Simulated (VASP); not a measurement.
Output of a VASP run:

File OSZICAR:
```
       N       E                     dE             d eps       ncg     rms          rms(c)
DAV:   1     0.151666451824E+03    0.15167E+03   -0.92668E+03  2024   0.142E+03
DAV:   2    -0.149530633211E+02   -0.16662E+03   -0.15990E+03  2268   0.500E+02
DAV:   3    -0.243186500467E+02   -0.93656E+01   -0.87972E+01  2960   0.939E+01
DAV:   4    -0.248773011380E+02   -0.55865E+00   -0.55286E+00  3036   0.231E+01
DAV:   5    -0.248968863449E+02   -0.19585E-01   -0.19588E-01  3172   0.360E+00    0.128E+01
DAV:   6    -0.215352109989E+02    0.33617E+01   -0.17357E+01  3144   0.371E+01    0.389E+00
DAV:   7    -0.214159447427E+02    0.11927E+00   -0.66802E-01  2768   0.867E+00    0.230E+00
DAV:   8    -0.214039524242E+02    0.11992E-01   -0.11322E-01  2700   0.373E+00    0.498E-01
DAV:   9    -0.214028500197E+02    0.11024E-02   -0.15170E-02  2928   0.109E+00    0.288E-01
DAV:  10    -0.214030783018E+02   -0.22828E-03   -0.11272E-03  2968   0.428E-01    0.753E-02
DAV:  11    -0.214030393361E+02    0.38966E-04   -0.26682E-04  2680   0.124E-01    0.247E-02
DAV:  12    -0.214030400303E+02   -0.69419E-06   -0.21249E-05  3260   0.609E-02    0.564E-03
DAV:  13    -0.214030398338E+02    0.19650E-06   -0.35948E-07  1592   0.598E-03
   1 F= -.21403040E+02 E0= -.21403220E+02  d E =-.214030E+02
       N       E                     dE             d eps       ncg     rms          rms(c)
DAV:   1    -0.218714400843E+02   -0.46840E+00   -0.17310E+01  2068   0.669E+01    0.632E+00
DAV:   2    -0.214313602798E+02    0.44008E+00   -0.13546E+00  2468   0.182E+01    0.210E+00
DAV:   3    -0.213501763099E+02    0.81184E-01   -0.38569E-01  3260   0.646E+00    0.820E-01
DAV:   4    -0.213589295335E+02   -0.87532E-02   -0.22182E-02  3200   0.124E+00    0.521E-01
DAV:   5    -0.213674109470E+02   -0.84814E-02   -0.24612E-02  3472   0.137E+00    0.360E-01
DAV:   6    -0.213682201348E+02   -0.80919E-03   -0.15034E-03  2840   0.417E-01    0.148E-01
DAV:   7    -0.213681241339E+02    0.96001E-04   -0.50643E-04  2848   0.245E-01    0.401E-02
DAV:   8    -0.213681061702E+02    0.17964E-04   -0.63917E-05  3024   0.910E-02    0.101E-02
DAV:   9    -0.213681068103E+02   -0.64005E-06   -0.68769E-06  2608   0.278E-02
   2 F= -.21368107E+02 E0= -.21368309E+02  d E =0.349330E-01
       N       E                     dE             d eps       ncg     rms          rms(c)
DAV:   1    -0.216356520463E+02   -0.26755E+00   -0.80663E+00  2132   0.462E+01    0.392E+00
DAV:   2    -0.214485698993E+02    0.18708E+00   -0.78687E-01  2584   0.134E+01    0.150E+00
DAV:   3    -0.214057874920E+02    0.42782E-01   -0.12474E-01  3436   0.372E+00    0.380E-01
DAV:   4    -0.214075566539E+02   -0.17692E-02   -0.23526E-02  3520   0.136E+00    0.368E-01
DAV:   5    -0.214100898639E+02   -0.25332E-02   -0.20606E-03  3628   0.373E-01    0.204E-01
DAV:   6    -0.214117115933E+02   -0.16217E-02   -0.45147E-03  3728   0.566E-01    0.265E-02
DAV:   7    -0.214117044208E+02    0.71724E-05   -0.14246E-04  2448   0.105E-01    0.184E-02
DAV:   8    -0.214117008457E+02    0.35752E-05   -0.24721E-05  3500   0.556E-02    0.150E-02
DAV:   9    -0.214117038039E+02   -0.29583E-05   -0.29062E-06  2012   0.237E-02    0.154E-03
DAV:  10    -0.214117037549E+02    0.49091E-07   -0.16829E-07  1192   0.507E-03
   3 F= -.21411704E+02 E0= -.21411897E+02  d E =-.866392E-02
```

### OUTCAR
```
------------------------ aborting loop because EDIFF is reached ----------------------------------------
  FORCE on cell =-STRESS in cart. coord.  units (eV):
  Direction    XX          YY          ZZ          XY          YZ          ZX
  --------------------------------------------------------------------------------------
  Total       -0.0144052     -0.0144052     -0.0144052      0.0000000     -0.0000000      0.0000000
  in kB       -1.0541373     -1.0541373     -1.0541373      0.0000000     -0.0000000      0.0000000
  external PRESSURE =      -1.0541373 kB  Pullay stress =       0.0000000 kB
  volume of cell :       21.89
      direct lattice vectors                 reciprocal lattice vectors
     0.000000000  2.220413851  2.220413851    -0.225183247  0.225183247  0.225183247
     2.220413851  0.000000000  2.220413851     0.225183247 -0.225183247  0.225183247
     2.220413851  2.220413851  0.000000000     0.225183247  0.225183247 -0.225183247
  FREE ENERGIE OF THE ION-ELECTRON SYSTEM (eV)
  ---------------------------------------------------
  free  energy   TOTEN  =       -21.4117037549 eV

  energy  without entropy=      -21.4122825093  energy(sigma->0) =      -21.41189667

 reached required accuracy - stopping structural energy minimisation
```
(Selected blocks of OUTCAR.)

### POSCAR
```
NbC
1
    0.0000000000     2.2350000000     2.2350000000
    2.2350000000     0.0000000000     2.2350000000
    2.2350000000     2.2350000000     0.0000000000
Nb C
1 1
Direct
  0.0000000000   0.0000000000   0.0000000000
  0.5000000000   0.5000000000   0.5000000000
```

Task: Reconstruct the remaining input files.

Result: One answer among several that fit: the input of the run itself, AM05 GGA, plane waves, VASP's PBE PAW potentials (set 64).

INCAR:
```
SIGMA=0.1
EDIFF=1E-6   ! SCF stop (eV)
LREAL=F
SYSTEM=NbC
LWAVE=F
LASPH=T
ISIF=3
NSW=60   ! most ionic steps
ALGO=Normal
ENCUT=520   ! plane-wave cut-off (eV)
PREC=Accurate
LCHARG=F
IBRION=2
LMAXMIX=4   ! l cut-off of mixed one-centre charges
GGA=AM
NELM=100   ! most electronic steps
ISMEAR=1   ! Methfessel-Paxton
EDIFFG=-0.01   ! ionic stop
```

File KPOINTS:
```
Automatic mesh
0
Gamma
13 13 13
0 0 0
```

POTCAR, in this order: Nb_sv C (PBE.64 set). Program: vasp_std.

The compound is NbC in the rock salt structure. This run relaxes it. Symmetry was kept, so distortions that lower it aren't found. The electron count is odd and the run is not spin-polarised, which forces a metal.
